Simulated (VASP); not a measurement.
**A slab model of Al(100), strained**

Wanted: how Al(100), strained relaxes, and what it costs to take an electron out.

Program: VASP 6.6.1. Level of theory: PBE; plane waves and PAW (Al). Results are calculated unless marked as measured.

## (1) Starting point

The cell holds 8 atoms: 8 Al. Its edges and angles: a = 3.988 Å, b = 3.988 Å, c = 24.150 Å, α = 90.0°, β = 90.0°, γ = 90.0°. Vacuum lies along c.

## (2) Surface relaxation

All atoms relax at the fixed cell.

INCAR

```
SYSTEM = Al
PREC = Normal
ENCUT = 300
EDIFF = 1E-05
NELM = 120
ISMEAR = -1
SIGMA = 0.1
LREAL = .FALSE.
ALGO = Fast
GGA = PE
NBANDS = 20
LORBIT = 11
LWAVE = .FALSE.
LCHARG = .FALSE.
KPAR = 4
IBRION = 2
NSW = 40
ISIF = 2
EDIFFG = -0.03
POTIM = 0.4
MAXMIX = 40
IDIPOL = 3
LDIPOL = .TRUE.
DIPOL = 0.5 0.5 0.5
```

POSCAR

```
Al
1.0
    3.9880822500      0.0000000000      0.0000000000
    0.0000000000      3.9880822500      0.0000000000
    0.0000000000      0.0000000000     24.1503384518
Al
8
Direct
    0.0000000000      0.5000000000      0.3726655847
    0.5000000000      0.0000000000      0.3726655847
    0.0000000000      0.0000000000      0.4575551949
    0.5000000000      0.5000000000      0.4575551949
    0.0000000000      0.5000000000      0.5424448051
    0.5000000000      0.0000000000      0.5424448051
    0.0000000000      0.0000000000      0.6273344153
    0.5000000000      0.5000000000      0.6273344153
```

KPOINTS

```
Automatic mesh
0
Gamma
8 8 1
0 0 0
```

Potentials, in the order of the species: Al (PBE family, release 64).

Started as:

```sh
mpirun -np 4 vasp_std
```

Log:

```text
[banner, memory and clock lines left out]
running    4 mpi-ranks, on    1 nodes
 distrk:  each k-point on    1 cores,    4 groups
 distr:  one band on    1 cores,    1 groups

 POSCAR found type information on POSCAR Al
 POSCAR found :  1 types and       8 ions
 LDA part: xc-table for (Slater+PW92), standard interpolation
 POSCAR, INCAR and KPOINTS ok, starting setup
 FFT: planning ... GRIDC
 FFT: planning ... GRID_SOFT
 FFT: planning ... GRID
 WAVECAR not read
 entering main loop
       N       E                     dE             d eps       ncg     rms          rms(c)
DAV:   1     0.552315843602E+02    0.55232E+02   -0.56074E+03   600   0.549E+02
DAV:   2    -0.261426472523E+02   -0.81374E+02   -0.79367E+02   872   0.119E+02
DAV:   3    -0.292893712915E+02   -0.31467E+01   -0.30847E+01   708   0.247E+01
DAV:   4    -0.294296766823E+02   -0.14031E+00   -0.14020E+00  1048   0.630E+00
DAV:   5    -0.294325925292E+02   -0.29158E-02   -0.29157E-02   968   0.738E-01    0.419E+00
RMM:   6    -0.283374166826E+02    0.10952E+01   -0.20913E+00   604   0.231E+00    0.228E+00
RMM:   7    -0.282043198307E+02    0.13310E+00   -0.30245E-01   618   0.185E+00    0.110E+00
RMM:   8    -0.281643844611E+02    0.39935E-01   -0.17639E-01   624   0.131E+00    0.315E-01
RMM:   9    -0.281615750945E+02    0.28094E-02   -0.34024E-02   651   0.687E-01    0.131E-01
RMM:  10    -0.281605198122E+02    0.10553E-02   -0.60409E-03   648   0.346E-01    0.858E-02
RMM:  11    -0.281608837556E+02   -0.36394E-03   -0.37717E-03   666   0.220E-01    0.319E-02
RMM:  12    -0.281613764880E+02   -0.49273E-03   -0.76025E-04   707   0.117E-01    0.340E-02
RMM:  13    -0.281623551996E+02   -0.97871E-03   -0.35953E-04   602   0.694E-02    0.141E-02
RMM:  14    -0.281626812736E+02   -0.32607E-03   -0.12482E-04   561   0.423E-02    0.753E-03
RMM:  15    -0.281630309638E+02   -0.34969E-03   -0.42301E-05   461   0.281E-02    0.472E-03
RMM:  16    -0.281630463152E+02   -0.15351E-04   -0.10891E-05   415   0.176E-02    0.585E-03
RMM:  17    -0.281630845442E+02   -0.38229E-04   -0.67835E-06   411   0.128E-02    0.315E-03
RMM:  18    -0.281631067612E+02   -0.22217E-04   -0.45996E-06   375   0.106E-02    0.155E-03
RMM:  19    -0.281631315776E+02   -0.24816E-04   -0.25405E-06   297   0.782E-03    0.605E-04
RMM:  20    -0.281631382141E+02   -0.66366E-05   -0.66588E-07   245   0.614E-03
   1 F= -.28163138E+02 E0= -.28109205E+02  d E =-.281631E+02
 curvature:   0.00 expect dE= 0.000E+00 dE for cont linesearch  0.000E+00
 trial: gam= 0.00000 g(F)=  0.130E-02 g(S)=  0.000E+00 ort = 0.000E+00 (trialstep = 0.100E+01)
 search vector abs. value=  0.130E-02
 bond charge predicted
       N       E                     dE             d eps       ncg     rms          rms(c)
DAV:   1    -0.281642324024E+02   -0.11008E-02   -0.81257E-03   684   0.436E-01    0.259E-02
RMM:   2    -0.281642210954E+02    0.11307E-04   -0.47764E-04   622   0.113E-01    0.123E-02
RMM:   3    -0.281642208813E+02    0.21414E-06   -0.92110E-05   622   0.497E-02
   2 F= -.28164221E+02 E0= -.28110339E+02  d E =-.108267E-02
 trial-energy change:   -0.001083  1 .order   -0.001081   -0.001296   -0.000866
 step:   3.0146(harm=  3.0146)  dis= 0.00816  next Energy=   -28.165091 (dE=-0.195E-02)
 bond charge predicted
       N       E                     dE             d eps       ncg     rms          rms(c)
DAV:   1    -0.281651574537E+02   -0.93636E-03   -0.32301E-02   640   0.875E-01    0.484E-02
RMM:   2    -0.281651021949E+02    0.55259E-04   -0.15316E-03   633   0.223E-01    0.100E-02
RMM:   3    -0.281651260179E+02   -0.23823E-04   -0.32745E-04   689   0.988E-02    0.143E-02
RMM:   4    -0.281651402063E+02   -0.14188E-04   -0.68310E-05   560   0.464E-02    0.158E-02
RMM:   5    -0.281651429938E+02   -0.27875E-05   -0.86172E-06   370   0.211E-02
   3 F= -.28165143E+02 E0= -.28111277E+02  d E =-.200478E-02
 curvature:  -1.51 expect dE=-0.891E-04 dE for cont linesearch -0.730E-06
 trial: gam= 0.02632 g(F)=  0.591E-04 g(S)=  0.000E+00 ort = 0.250E-04 (trialstep = 0.140E+01)
 search vector abs. value=  0.614E-04
 reached required accuracy - stopping structural energy minimisation
```

Run time: 11 s. Hardware: 4 MPI ranks of Intel Xeon 6975P-C (Granite Rapids), shared host; peak memory 0.76 GiB.

Lines that name or quote the potential files are left out of all logs, and their timing lines are given in words.

OUTCAR, selected parts (step 2):

```text
ion  position               nearest neighbor table
   1  0.000  0.500  0.373-   2 2.82   2 2.82   2 2.82   2 2.82   3 2.86   4 2.86   4 2.86   3 2.86

  LATTYP: Found a simple tetragonal cell.
 ALAT       =     3.9880822500
 C/A-ratio  =     6.0556269750

 Subroutine GETGRP returns: Found 16 space group operations
 (whereof  8 operations were pure point group operations)

The static configuration has the point symmetry C_4v.
 The point group associated with its full space group is D_4h.

 Found     15 irreducible k-points:

   k-points           NKPTS =     15   k-points in BZ     NKDIM =     15   number of bands    NBANDS=     20

   dimension x,y,z NGX =    18 NGY =   18 NGZ =  108
   dimension x,y,z NGXF=    36 NGYF=   36 NGZF=  216

   ENCUT  =  300.0 eV  22.05 Ry    4.70 a.u.   5.63  5.63 34.11*2*pi/ulx,y,z

   NELECT =      24.0000    total number of electrons

 k-points in reciprocal lattice and weights: Automatic mesh
   0.00000000  0.00000000  0.00000000       0.016
   0.12500000  0.00000000  0.00000000       0.062
   0.25000000  0.00000000  0.00000000       0.062
   0.37500000  0.00000000  0.00000000       0.062
   0.50000000  0.00000000  0.00000000       0.031
   0.12500000  0.12500000  0.00000000       0.062
   0.25000000  0.12500000  0.00000000       0.125
   0.37500000  0.12500000  0.00000000       0.125
   0.50000000  0.12500000  0.00000000       0.062
[...]
0.50000000  0.37500000  0.00000000       0.062
   0.50000000  0.50000000  0.00000000       0.016

 dipolmoment           0.000000      0.000000      0.000000 electrons x Angstroem

 average (electrostatic) potential at core
       1 -80.5962       2 -80.5962       3 -80.5581       4 -80.5581       5 -80.5581
       6 -80.5581       7 -80.5962       8 -80.5962

 E-fermi :  -0.0275

 k-point     1 :       0.0000    0.0000    0.0000
  band No.  band energies     occupation
    ...
      7      -2.1616      2.00000
      8      -1.0767      1.99994
      9      -1.0767      1.99994
     10      -0.9197      1.99973
     11      -0.9197      1.99973
     12       0.5009      0.01009
     13       0.5009      0.01009
     14       0.8405      0.00034
     15       0.8405      0.00034
     16       1.2478      0.00001
    ...

 k-point     2 :       0.1250    0.0000    0.0000
  band No.  band energies     occupation
    ...
      7      -2.2134      2.00000
      8      -2.0264      2.00000
      9      -0.9437      1.99979
     10      -0.7528      1.99858
     11      -0.5398      1.98816
     12       0.5336      0.00729
     13       0.9312      0.00014
     14       0.9731      0.00009
     15       1.3808      0.00000
     16       1.9989      0.00000
    ...

 k-point     3 :       0.2500    0.0000    0.0000
  band No.  band energies     occupation
    ...
      7      -2.2527      2.00000
      8      -1.8149      2.00000
      9      -1.6213      2.00000
     10      -0.5448      1.98873
     11      -0.3651      1.93390
     12       0.5163      0.00866
     13       1.0205      0.00006
     14       1.3709      0.00000
     15       1.7643      0.00000
     16       2.4521      0.00000
    ...

  Total       -1.6085311     -1.6085311      0.1246345      0.0000000      0.0000000      0.0000000
  in kB       -6.7094762     -6.7094762      0.5198731      0.0000000      0.0000000      0.0000000
  external PRESSURE =      -4.2996931 kB  Pullay stress =       0.0000000 kB

  energy-cutoff  :      300.00
  volume of cell :      384.11
      direct lattice vectors                 reciprocal lattice vectors
     3.988082250  0.000000000  0.000000000     0.250747085  0.000000000  0.000000000
     0.000000000  3.988082250  0.000000000     0.000000000  0.250747085  0.000000000
     0.000000000  0.000000000 24.150338452     0.000000000  0.000000000  0.041407287

 POSITION                                       TOTAL-FORCE (eV/Angst)
 -----------------------------------------------------------------------------------
      0.00000      1.99404      8.99314        -0.000000     -0.000000     -0.016065
      1.99404      0.00000      8.99314        -0.000000      0.000000     -0.016065
      0.00000      0.00000     11.05827        -0.000000     -0.000000     -0.011181
      1.99404      1.99404     11.05827        -0.000000     -0.000000     -0.011181
      0.00000      1.99404     13.09206         0.000000      0.000000      0.011181
      1.99404      0.00000     13.09206         0.000000      0.000000      0.011181
      0.00000      0.00000     15.15719         0.000000      0.000000      0.016065
      1.99404      1.99404     15.15719         0.000000     -0.000000      0.016065
 -----------------------------------------------------------------------------------
    total drift:                               -0.000000     -0.000000      0.000000

  FREE ENERGIE OF THE ION-ELECTRON SYSTEM (eV)
  ---------------------------------------------------
  free  energy   TOTEN  =       -28.1651429938 eV

  energy  without entropy=      -28.0574106078  energy(sigma->0) =      -28.11127680

 reached required accuracy - stopping structural energy minimisation

 vacuum level on the upper side and lower side of the slab         4.207         4.207

 total charge
# of ion       s       p       d       tot
------------------------------------------
    1        0.468   0.303   0.000   0.771
    2        0.468   0.303   0.000   0.771
    3        0.429   0.349   0.000   0.778
    4        0.429   0.349   0.000   0.778
    5        0.429   0.349   0.000   0.778
    6        0.429   0.349   0.000   0.778
    7        0.468   0.303   0.000   0.771
    8        0.468   0.303   0.000   0.771
--------------------------------------------------
tot          3.588   2.607   0.000   6.195

[... 3 further parts left out ...]
```

The run keeps the 16 symmetry operations of its start, so it cannot find a distortion of lower symmetry.

Step by step:

```csv
step,energy less that of the first step (eV),largest force (eV/Å)
1,0.0000,0.0702
2,-0.0011,0.0441
3,-0.0020,0.0161
```

The relaxed structure:

```xyz
8
Lattice="3.9881 0.0000 0.0000 0.0000 3.9881 0.0000 0.0000 0.0000 24.1503" Properties=species:S:1:pos:R:3
Al    0.0000    1.9940    8.9931
Al    1.9940    0.0000    8.9931
Al    0.0000    0.0000   11.0583
Al    1.9940    1.9940   11.0583
Al    0.0000    1.9940   13.0921
Al    1.9940    0.0000   13.0921
Al    0.0000    0.0000   15.1572
Al    1.9940    1.9940   15.1572
```

This step gave:

```yaml
electronic_cycles: 28
electrons: 24
free_energy_toten: -28.17 eV
energy_at_zero_smearing: -28.11 eV
fermi_energy: -0.0275 eV
labelled_metallic_from_the_levels_on_this_mesh: yes
dipole_moment: 0, 0, 0 e·Å
```

The run ended after 3 ionic steps, 0.002 eV below its first step, once the forces on the free atoms met EDIFFG = -0.03.

Only the dipole across the slab is computed (IDIPOL = 3); zeros along the plane are no results.

[end of part 1 of 3]

[Lines on the potential files, build, host, timing and source positions are cut from VASP's logs without a mark.]

[Logs are printed without paths, hosts, clocks, repeated set-up lines and the standing remarks that a program may print on its own settings, such as how far it seeks lower states.]

[Hosts, paths, dates, database ids (printed as entryN), source tags and the programs' standing remarks are cut or masked in the printed files.]

[In band tables of VASP the shares of atoms and orbitals are scaled to a sum of 1 inside the atoms' spheres.]

[Runs that stopped without an error message from VASP are left out.]
